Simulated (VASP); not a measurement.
These are PBE GGA, VASP's PBE PAW potentials (set 64) (plane waves; VASP 6.6.1) values and carry that method's errors.

VASP ran on this input.

INCAR:
```
! general
SYSTEM =Ge
PREC   =Accurate
ENCUT  =480
LREAL  =.FALSE.
LASPH  =.TRUE.

! electronic loop
EDIFF  =1E-7
NELM   =100
ALGO   =Normal
LMAXMIX=4

! smearing
ISMEAR =1
SIGMA  =0.1

! functional
GGA    =PE

! ions
IBRION =2
NSW    =40
ISIF   =3
EDIFFG =-0.01
PSTRESS=200

! output
LWAVE  =.FALSE.
LCHARG =.FALSE.
```

**KPOINTS**
```
Regular mesh
0
Gamma
10 10 10
0 0 0
```

**POSCAR**
```
Ge
1.0
  0.0000000000   2.8743122363   2.8743122363
  2.8743122363   0.0000000000   2.8743122363
  2.8743122363   2.8743122363   0.0000000000
Ge
2
Direct
  0.0000000000   0.0000000000   0.0000000000
  0.2500000000   0.2500000000   0.2500000000
```

POTCAR, in this order: Ge_d (PBE.64 set). Program: vasp_std.

Energy and stress use the plane-wave basis of the starting cell.

Problem. Estimate the energy per atom (σ→0), volume per atom.

Solution. 
| Quantity | Result |
|---|---|
| energy per atom (σ→0) | -4.291 eV/atom |
| volume per atom | 19.44 Å^3/atom |

OSZICAR:
```
...
DAV:   1    -0.858347401064E+01   -0.81414E-02   -0.99454E-03  2240   0.224E+00    0.160E-01
DAV:   2    -0.858295955928E+01    0.51445E-03   -0.72632E-04  2200   0.622E-01    0.792E-02
DAV:   3    -0.858278768790E+01    0.17187E-03   -0.27729E-04  2264   0.335E-01    0.198E-02
DAV:   4    -0.858277235616E+01    0.15332E-04   -0.35927E-05  2168   0.133E-01    0.402E-03
DAV:   5    -0.858277233714E+01    0.19019E-07   -0.33233E-06  1894   0.401E-02    0.329E-03
DAV:   6    -0.858277203357E+01    0.30357E-06   -0.21388E-07  1088   0.103E-02    0.117E-04
DAV:   7    -0.858277201226E+01    0.21316E-07   -0.29488E-08   848   0.228E-03
   6 F= -.37296234E+01 E0= -.37296325E+01  d E =-.105079E-04
```

The compound is Ge in the diamond structure. This run relaxes it under an external pressure of 20 GPa, where real germanium has already transformed to a denser metallic phase (β-tin type), so the values are for a metastable structure. Symmetry was kept, so distortions that lower it aren't found.
